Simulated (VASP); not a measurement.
```xyz
54
Lattice="0.0000 8.9883 8.9883 8.9883 0.0000 8.9883 8.9883 8.9883 0.0000" Properties=species:S:1:pos:R:3 pbc="T T T"
Mg     0.0000     0.0000     0.0000
Mg     2.9961     2.9961     0.0000
Mg     5.9922     5.9922     0.0000
Mg     2.9961     0.0000     2.9961
Mg     5.9922     2.9961     2.9961
Mg     8.9883     5.9922     2.9961
Mg     5.9922     0.0000     5.9922
Mg     8.9883     2.9961     5.9922
Mg    11.9844     5.9922     5.9922
Mg     0.0000     2.9961     2.9961
Mg     2.9961     5.9922     2.9961
Mg     5.9922     8.9883     2.9961
Mg     2.9961     2.9961     5.9922
Mg     6.0252     6.0136     5.9455
Mg     7.4810     7.4874     7.4682
Mg     8.9582     8.9508     5.9639
Mg     5.9922     2.9961     8.9883
Mg     8.9613     5.9704     8.9656
Mg    11.9844     8.9883     8.9883
Mg     0.0000     5.9922     5.9922
Mg     2.9961     8.9883     5.9922
Mg     5.9922    11.9844     5.9922
Mg     2.9961     5.9922     8.9883
Mg     6.0372     9.0275     9.0286
Mg     8.9883    11.9844     8.9883
Mg     5.9922     5.9922    11.9844
Mg     8.9883     8.9883    11.9844
Mg    11.9844    11.9844    11.9844
Se     1.4980     1.4980     1.4980
Se     4.4942     4.4942     1.4980
Se     7.4902     7.4902     1.4980
Se     4.4942     1.4980     4.4942
Se     7.4903     4.4942     4.4942
Se    10.4864     7.4902     4.4942
Se     7.4902     1.4980     7.4902
Se    10.4864     4.4942     7.4902
Se    13.4825     7.4902     7.4902
Se     1.4980     4.4942     4.4942
Se     4.4942     7.4903     4.4942
Se     7.4902    10.4864     4.4942
Se     4.4942     4.4942     7.4903
Se    10.4864    10.4864     7.4903
Se     7.4902     4.4942    10.4864
Se    10.4864     7.4903    10.4864
Se    13.4825    10.4864    10.4864
Se     1.4980     7.4902     7.4902
Se     4.4942    10.4864     7.4902
Se     7.4902    13.4825     7.4902
Se     4.4942     7.4902    10.4864
Se     7.4903    10.4864    10.4864
Se    10.4864    13.4825    10.4864
Se     7.4902     7.4902    13.4825
Se    10.4864    10.4864    13.4825
Se    13.4825    13.4825    13.4825
```

Method: PBE GGA, VASP's PBE PAW potentials (set 64) (plane waves; VASP). Settings: PREC = Normal, LREAL = Auto, ISYM = 0, EDIFF = 1E-5, 400 eV cut-off, 1×1×1 Γ-centred mesh, Gaussian smearing of 0.050 eV, potentials Mg Se.

The supercell is sampled at Γ alone, which is coarse: total energies, pressure and levels can be off, energies of defects by several tenths of an eV.

The ions are relaxed. Give the cell that the relaxation ends in.

```xyz
54
Lattice="0.0000 8.9883 8.9883 8.9883 0.0000 8.9883 8.9883 8.9883 0.0000" Properties=species:S:1:pos:R:3 pbc="T T T"
Mg     8.9878    17.9756     8.9882
Mg     2.9982     2.9933     0.0088
Mg     5.9957    14.9829     8.9879
Mg     3.0021     8.9968    11.9810
Mg     5.9774     2.9964     2.9993
Mg     8.9965    14.9795    11.9127
Mg     5.9951     8.9868    14.9814
Mg     8.9892    11.9219    14.9849
Mg    12.0372    14.9857    14.9906
Mg     0.0080     2.9988     2.9973
Mg    11.9741     5.9866    11.9817
Mg    14.9748     8.9895    11.9134
Mg     2.9957     3.0003     5.9942
Mg     5.5586     5.5491     5.5259
Mg     7.4539     7.4836     7.5179
Mg     9.4214     9.4250     5.5347
Mg    14.9778    11.9254     8.9777
Mg     9.4070     5.5552     9.4175
Mg    12.0305     8.9789     8.9734
Mg     8.9886     5.9935    14.9805
Mg    11.9392     8.9834    14.9946
Mg    14.9818    12.0420    14.9901
Mg    11.9408    14.9906     8.9752
Mg     5.5811     9.4283     9.4346
Mg     8.9932    12.0439     8.9789
Mg    14.9764    14.9837    12.0479
Mg     8.9948     8.9871    12.0504
Mg    11.9849    11.9841    11.9845
Se     1.4974     1.4965     1.4972
Se     4.4897     4.4998     1.4951
Se     7.4919     7.4917     1.4839
Se     4.4884     1.4985     4.5040
Se     7.5581     4.4609     4.4567
Se    10.5187     7.4330     4.4587
Se     7.4911     1.4820     7.4901
Se    10.5104     4.4635     7.4399
Se    13.5004     7.4896     7.4901
Se     1.5003     4.4942     4.5012
Se     4.4637     7.5460     4.4584
Se     7.4240    10.5138     4.4621
Se     4.4823     4.4810     7.5325
Se    10.4999    10.5029     7.5346
Se     7.4242     4.4654    10.5144
Se    10.4986     7.5433    10.5019
Se    13.4630    10.4904    10.4785
Se     1.4831     7.4919     7.4899
Se     4.4806    10.5052     7.4444
Se     7.4922    13.4978     7.4909
Se     4.4796     7.4394    10.5058
Se     7.5577    10.5262    10.5272
Se    10.5081    13.4782    10.4768
Se     7.4917     7.4904    13.4938
Se    10.5045    10.4892    13.4874
Se    13.4713    13.4772    13.4855
```

How much energy does the relaxation gain?

The energy (σ→0) changes by -27.3 meV/atom, in 13 ionic steps.

| step | E(σ→0) (eV) | max force (eV/Å) | pressure (GPa) | volume (Å³) |
|---|---|---|---|---|
| 1 | -190.7585 | 1.489 | 1.11 | 1452.32 |
| 2 | -191.0817 | 0.981 | 1.12 | 1452.32 |
| 3 | -191.5833 | 0.576 | 1.38 | 1452.32 |
| 4 | -191.8201 | 1.008 | 1.89 | 1452.32 |
| 5 | -192.1433 | 0.416 | 1.82 | 1452.32 |
| 6 | -192.1531 | 0.309 | 1.82 | 1452.32 |
| 7 | -192.1927 | 0.135 | 1.83 | 1452.32 |
| 8 | -192.1984 | 0.218 | 1.83 | 1452.32 |
| 9 | -192.2130 | 0.107 | 1.83 | 1452.32 |
| 10 | -192.2169 | 0.097 | 1.83 | 1452.32 |
| 11 | -192.2233 | 0.073 | 1.82 | 1452.32 |
| 12 | -192.2260 | 0.070 | 1.81 | 1452.32 |
| 13 | -192.2303 | 0.029 | 1.82 | 1452.32 |

The cell is a supercell with a defect, built from a database entry that may be metastable or hypothetical: Mg_Se. The run is not spin-polarised, so no state with unpaired spins was tried.
